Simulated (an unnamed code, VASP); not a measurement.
## ZrSeS in two plane-wave programs

Wanted: the spread between two codes on one cell, functional and k mesh. The cell is generated by rule, not measured, and may not be a known phase. The cell is taken from a series of runs on this material, whose earlier steps may have relaxed, scaled, displaced or heated it; both programs get it as it stands.

Main program and level: unnamed code; plane waves, with VASP 6.6.1 beside it; HSE06.

The structure was built from a prototype and need not be the compound's stable phase.

### Step 1. The structure

The structure is trigonal, space group P3m1 (No. 156). Conventional cell: a = 3.632 Å, b = 3.632 Å, c = 5.686 Å, α = 90.00°, β = 90.00°, γ = 120.00°. Nearest to Zr lie 3 S at 2.53 Å and 3 Se at 2.66 Å. S has 3 Zr at 2.53 Å nearest. Se has 3 Zr at 2.66 Å nearest. It derives from S1Se1Zr1. Farther neighbours and most contacts between anions are not listed.

### Step 2. The unnamed code: G0W0 gap, HSE06

The unnamed code runs on its PAW soft_1 files.

Quasiparticle shifts depend on high empty states and on the cores, so they are the hardest test of two PAW sets.

Input file input.yaml:

```yaml
crystal:
  lattice:
    - [3.6320525248, 0.0, 0.0]
    - [-1.8160262624, 3.1454497544, 0.0]
    - [0.0, 0.0, 5.6855584762]
  atoms:
    - { symbol: Zr, position: [0.0, 0.0, 0.5131866153] }
    - { symbol: S, position: [0.3333333333, 0.6666666667, 0.762019772] }
    - { symbol: Se, position: [0.6666666667, 0.3333333333, 0.2247936127] }
kpoints:
  mp_grid: { grid: [6, 6, 4] }
hamiltonian:
  xc: hse06
  pseudopotentials: { kind: paw, paw: { folder: soft_1 } }
scf:
  occupations: { method: fixed }
gw:
  n_empty_bands: 158
  ecut_chi: 105
  qp_bands: [v2, c2]
  qp_kpoints: band_edges
  screening: { model: contour_deformation }
```

The run is started by

```bash
> dft run input.yaml --threads 2 --pin off --max-ram 92160MiB --backend cuda --events-out ev --progress --plain --runs-dir out --devices 1 --max-vram 13GiB
```

Numbers of over 12 decimals in the logs are rounded to 6 here.

The log of the run:

```text
GPUs: using 1 of 1 available (devices: 1).
Engine: dft, x86_64-unknown-linux-gnu
Pseudopotentials: kind: paw
Pseudopotential: Zr, paw, valence charge 12, recommended cutoff 420 eV (normal), soft_1/Zr.paw
Pseudopotential: S, paw, valence charge 6, recommended cutoff 420 eV (normal), soft_1/S.paw
Pseudopotential: Se, paw, valence charge 16, recommended cutoff 420 eV (normal), soft_1/Se.paw
Functional definition: HSE06
  parameter a = 0.25
  parameter omega = 0.11/bohr
  exchange = pbe_x - a*pbe_x_sr(omega) + a*exact_x_sr(omega)
  correlation = pbe_c
davidson cushion auto → on  (no smearing: the cushion is to keep the highest requested band from converging to the state above it; pin scf.eigensolver.cushion to override)
device memory: the entry about to start is reckoned to put 0.7 GiB on a device that reports 58.2 GiB free (of which the cap on the GPU budget leaves the run 13.0 GiB)
GPU FFT provider: cuFFT
GPU libraries: cuBLAS 13.8.2, cuFFT 12.4.0, cuSOLVER 12.3.4
Crystal: 3 atoms, lattice volume = 64.954 Å³
Basis set: ecut = 420 eV, 1243 PW (Γ)
Bands: 21, of which v1, the nominal top of the filled ones, is band 17 counted from 1 (16 counted from 0)
Symmetry: 6 space group operations
Space group: P3m1 (ITA 156), of the structure as read, at distance tolerance 4.0e-5 Å
k-points: 24 of 144 (time reversal used)
Non-local potential: Zr, projectors of the file, l = 0: 3, l = 1: 2, l = 2: 2, l = 3: 1
Non-local potential: S, projectors of the file, l = 0: 2, l = 1: 2, l = 2: 1
Non-local potential: Se, projectors of the file, l = 0: 2, l = 1: 2, l = 2: 3, l = 3: 1
PAW form: soft (Blöchl's): semilocal exchange-correlation on the pseudo side does not see the compensation charge
PAW frozen core: Zr, regenerated for the run's functional, and the local potential with it (the file was generated under x = pbe(κ = 0.804, μ = 0.219515), c = pbe(β = 0.066725))
PAW frozen core: S, regenerated for the run's functional, and the local potential with it (the file was generated under x = pbe(κ = 0.804, μ = 0.219515), c = pbe(β = 0.066725))
PAW frozen core: Se, regenerated for the run's functional, and the local potential with it (the file was generated under x = pbe(κ = 0.804, μ = 0.219515), c = pbe(β = 0.066725))
PAW one-centre angular grid: Zr, 590 points (default); XC on 64 Gauss nodes
PAW one-centre angular grid: S, 110 points (default); XC on 64 Gauss nodes
PAW one-centre angular grid: Se, 590 points (default); XC on 64 Gauss nodes
Initial density: superposition of atomic densities (chi_scale 0.1, normalization cell, long waves kept (reshape's long-wave potential 0.04 eV rms))
Initial wavefunctions: pseudopotential atomic-orbital guess
GPU buffer pool allocated for 25000 grid points (all kernels)
GPU transforms: local potential and band sums: pruned to the plane-wave sphere, on 25×25×40
Functional: x = pbe(κ = 0.804, μ = 0.219515), c = pbe(β = 0.066725), warm-up for x = pbe(κ = 0.804, μ = 0.219515) + 0.25 (exact − pbe) at short range (hse, ω = 0.207870 Å⁻¹), c = pbe(β = 0.066725); HSE06 as pw.x's `hse` composes it (authors' and Libxc's form: `xc: wpbeh`)
SCF iter   1: F=—  HF=-10561.843550 eV  |F-HF|=—  |Δ(HF+E_count)|=         —  Δρ=8.17e-2  dr2=1.76e1  ethr=1.00e-1  ⟨swp⟩=3.9  Hψ=1437  notcnv=0
preconditioner: auto → none  [insulator: Δε(μ)=0.003 eV  Ē_g=7.069 eV  n_scr=22 (ndim 8)  ℏωp=18.4 eV  f_vac=0.000]
SCF iter   2: F=—  HF=-10566.159064 eV  |F-HF|=—  |Δ(HF+E_count)|=    4.32e0  Δρ=1.02e-1  dr2=2.71e1  ethr=5.17e-2  ⟨swp⟩=4.4  Hψ=1468  notcnv=0  defer=1
SCF iter   3: F=—  HF=-10559.947795 eV  |F-HF|=—  |Δ(HF+E_count)|=    6.21e0  Δρ=4.29e-2  dr2=3.50e0  ethr=5.17e-2  ⟨swp⟩=3.1  Hψ=1258  notcnv=0
iter 4 solved again at ethr=2.59e-4 eV; its pass at ethr=1.03e-2 eV (dr2=8.81e-2 eV) is discarded
SCF iter   4: F=—  HF=-10559.208061 eV  |F-HF|=—  |Δ(HF+E_count)|=   7.40e-1  Δρ=1.06e-2  dr2=8.67e-2  ethr=2.59e-4  ⟨swp⟩=3.2  Hψ=2510  notcnv=0  defer=2
SCF iter   5: F=—  HF=-10559.242850 eV  |F-HF|=—  |Δ(HF+E_count)|=   3.48e-2  Δρ=1.16e-2  dr2=2.69e-1  ethr=2.55e-4  ⟨swp⟩=3.8  Hψ=1324  notcnv=0  recentre
SCF iter   6: F=—  HF=-10559.189739 eV  |F-HF|=—  |Δ(HF+E_count)|=   5.31e-2  Δρ=1.63e-3  dr2=5.11e-3  ethr=2.55e-4  ⟨swp⟩=3.0  Hψ=1283  notcnv=0
SCF iter   7: F=—  HF=-10559.189512 eV  |F-HF|=—  |Δ(HF+E_count)|=   2.27e-4  Δρ=1.48e-3  dr2=3.78e-3  ethr=1.50e-5  ⟨swp⟩=3.0  Hψ=1242  notcnv=0
SCF iter   8: F=—  HF=-10559.188745 eV  |F-HF|=—  |Δ(HF+E_count)|=   7.66e-4  Δρ=1.21e-4  dr2=8.50e-6  ethr=1.11e-5  ⟨swp⟩=3.0  Hψ=1232  notcnv=0
SCF iter   9: F=—  HF=-10559.188765 eV  |F-HF|=—  |Δ(HF+E_count)|=   1.99e-5  Δρ=9.59e-5  dr2=1.45e-5  ethr=2.50e-8  ⟨swp⟩=4.6  Hψ=2051  notcnv=0
SCF iter  10: F=-10559.188762 eV  HF=-10559.188762 eV  |F-HF|=8.35e-8  |Δ(HF+E_count)|=   3.47e-6  Δρ=1.66e-5  dr2=1.42e-7  ethr=2.50e-8  ⟨swp⟩=3.0  Hψ=1296  notcnv=0
[...]
Exchange-term sweep: 22 of 24 (spin, k) points
Exchange-term sweep: 23 of 24 (spin, k) points
Exchange-term sweep: 24 of 24 (spin, k) points
G₀W₀ screening: q 1/24
[... further progress lines ...]
hybrid SCF converged: 2 outer / 10 inner (+10 warm-up), last move |dexx| = 1.12e-6 eV, tail = 2.93e-8 eV
Stability not checked: this state was not tested for a lower state beside it, because the functional holds exact exchange (a hybrid, or Hartree-Fock), whose exchange loop this test does not read (fock_operator; see scf.lower_state_search)
Free energy (F): -10563.837603 eV
Frozen-core exchange: fock
Harris-Foulkes:  -10563.837603 eV  (|F-HF|=2.73e-9)
Internal energy: -10563.837603 eV  (E = F + TS)
E sigma→0 (E₀):  -10563.837603 eV
Fermi energy:    9.357189 eV
--- Per-component energies (eV) ---
  E_band       = -566.311824
  E_kinetic    = 533.883447
  E_local      = -3714.283422  (includes V_loc(G=0)·N_el)
  E_nonlocal   = -249.725016
  E_hartree    = 1794.883283
  E_xc         = -266.590814
  E_vxc        = -287.254592  (∫ρ·V_xc dr)
  E_exx        = -111.339959  (= α·E_x^exact, valence–valence)
  E_paw        = -5657.004281  (= ΣΔE_a)
  E_vpaw       = -216.019117  (= ΣTr[D̂ρ^β])
  E_aug_tail   = -0.000414  (compensation charges beyond the density's cutoff)
  E_ewald      = -2892.102004
  E_core_change = -1.558423  (= ΣΔE_core)
  E_smearing   = -0.000000  (= −TS)
  E_closure    = -0.000000  (closes the sum)
  Σ components = -10563.837603   (vs F -10563.837603, Δ=1.82e-12)
--- Band table (eV; the first three rows and the last of 24) ---
  k-point 0: bands = [... 13 lower, 5.7344, 9.2103, 9.2103, 9.3572, 11.1558, 11.1558]
  k-point 1: bands = [... 13 lower, 5.7813, 8.0211, 9.0280, 9.0280, 11.1202, 11.1202]
  k-point 2: bands = [... 13 lower, 5.8312, 6.3946, 8.8557, 8.8557, 11.0826, 11.0826]
  k-point 23: bands = [... 13 lower, 5.3100, 6.0385, 6.8260, 6.8356, 12.1422, 12.2916]
  guard bands above this table: 2 of the run's 21 bands. The solve was not asked for them (output.publish_guard_bands: true or output.eigenvalues: true publishes all)
--- G₀W₀: contour deformation, 7 samples at zero and on the imaginary axis and 1 off it, 144 q-points, 158 empty bands' worth ---
  eigenvalues of the whole cell's RPA ε∞ on this k-mesh (on a slab, of 1 + 4πα/V) = 6.6545, 12.3908, 12.3908; static W/v taken at q = 0 is 0.093143
  bands read: the sum over 175 bands ends inside a degenerate multiplet in 2 slots, whose members it reads at an even weight; the widest, k=0: bands 175 to 176 (counted from 1) at 1/2 each
  gw.qp_kpoints: band_edges: 16 of 24 stored k-points solved, in 1 pass; an edge of the gap read off the rows below is read off those points alone
    valence top: of the k-points left out ik 5 came nearest to being solved in a further pass, in band 17 (counted from 1, as in the quasiparticle table): it holds the edge there only if its correction is more favourable than any solved in that band by at least 0.950 eV; those differ by 0.139 eV
    conduction bottom: of the k-points left out ik 5 came nearest to being solved in a further pass, in band 18 (counted from 1, as in the quasiparticle table): it holds the edge there only if its correction is more favourable than any solved in that band by at least 0.853 eV; those differ by 0.078 eV
    ik  band        ε_KS         Σx   Σc(E_QP)       V_xc       Z   E_QP_lin       E_QP  E_QP is
     0    16      9.2103   -17.8640     1.3772   -16.4436  0.7784     9.1672     9.1672  root
     0    17      9.3572   -17.8212     1.3694   -16.4154  0.7761     9.3208     9.3208  root
     0    18     11.1558   -10.2516    -4.7819   -15.1963  0.7649    11.3191    11.3185  root
     0    19     11.1558   -10.2516    -4.7819   -15.1963  0.7649    11.3191    11.3185  root
     1    16      9.0280   -17.7829     1.4290   -16.3108  0.7767     8.9849     8.9850  root
     1    17      9.0280   -17.7829     1.4290   -16.3108  0.7767     8.9849     8.9850  root
     1    18     11.1202   -10.1870    -4.7656   -15.1121  0.7656    11.2802    11.2797  root
     1    19     11.1202   -10.1870    -4.7656   -15.1121  0.7656    11.2802    11.2797  root
     2    16      8.8557   -17.7292     1.4891   -16.1963  0.7749     8.8119     8.8120  root
     2    17      8.8557   -17.7292     1.4891   -16.1963  0.7749     8.8119     8.8120  root
     2    18     11.0826   -10.1211    -4.7481   -15.0259  0.7665    11.2398    11.2393  root
     2    19     11.0826   -10.1211    -4.7481   -15.0259  0.7665    11.2398    11.2393  root
     3    16      8.4320   -17.3525     1.3536   -15.9685  0.7715     8.4016     8.4016  root
     3    17      8.9125   -17.7456     1.4974   -16.2238  0.7717     8.8881     8.8881  root
     3    18     11.0449   -10.0588    -4.5066   -14.7007  0.7678    11.1805    11.1802  root
     3    19     11.9552   -10.5294    -4.9113   -15.5589  0.7513    12.0737    12.0734  root
     4    16      8.5565   -17.3468     1.2822   -16.0314  0.7732     8.5233     8.5233  root
     4    17      8.5671   -17.5779     1.5195   -16.0312  0.7699     8.5399     8.5399  root
     4    18     11.0372   -10.0363    -4.5576   -14.7301  0.7676    11.1739    11.1735  root
     4    19     11.9698   -10.6392    -4.8378   -15.5955  0.7519    12.0885    12.0883  root
     6    16      8.1502   -17.2574     1.4780   -15.7455  0.7678     8.1163     8.1163  root
     6    17      8.2403   -17.3575     1.5796   -15.7525  0.7658     8.2149     8.2149  root
     6    18     11.0056   -10.0136    -4.4554   -14.6051  0.7703    11.1420    11.1417  root
     6    19     11.9763   -10.5648    -4.9640   -15.6496  0.7499    12.0974    12.0971  root
[...]
20    16      6.6063   -17.4666     2.1014   -15.4009  0.7401     6.6420     6.6420  root
    20    17      7.2151   -17.6807     2.0674   -15.6086  0.7526     7.2105     7.2105  root
    20    18     11.3562   -10.3905    -4.3543   -14.8580  0.7638    11.4696    11.4693  root
    20    19     12.4599   -10.0973    -5.1650   -15.3582  0.7476    12.5561    12.5558  root
    23    16      6.8260   -18.1439     2.0866   -16.1354  0.7405     6.9041     6.9043  root
    23    17      6.8356   -18.2671     2.1463   -16.2160  0.7417     6.9307     6.9309  root
    23    18     12.1422    -9.8193    -5.3159   -15.2198  0.7490    12.2269    12.2267  root
    23    19     12.2916    -9.9517    -5.0775   -15.1179  0.7487    12.3804    12.3801  root
```

It took 49 s on 1 × NVIDIA H100 80GB HBM3 (shared by up to 6 runs) with 2 threads of AMD EPYC 7R13 (Zen 3), shared host; peak memory 1.5 GiB.

[end of part 1 of 2]

[Lines on the potential files, build, host, timing and source positions are cut from VASP's logs without a mark.]

[Logs are printed without paths, hosts, clocks, repeated set-up lines and the standing remarks that a program may print on its own settings, such as how far it seeks lower states.]

[Hosts, paths, dates, database ids (printed as entryN), source tags and the programs' standing remarks are cut or masked in the printed files.]

[VASP runs that did not converge can be left out without a line of their own.]
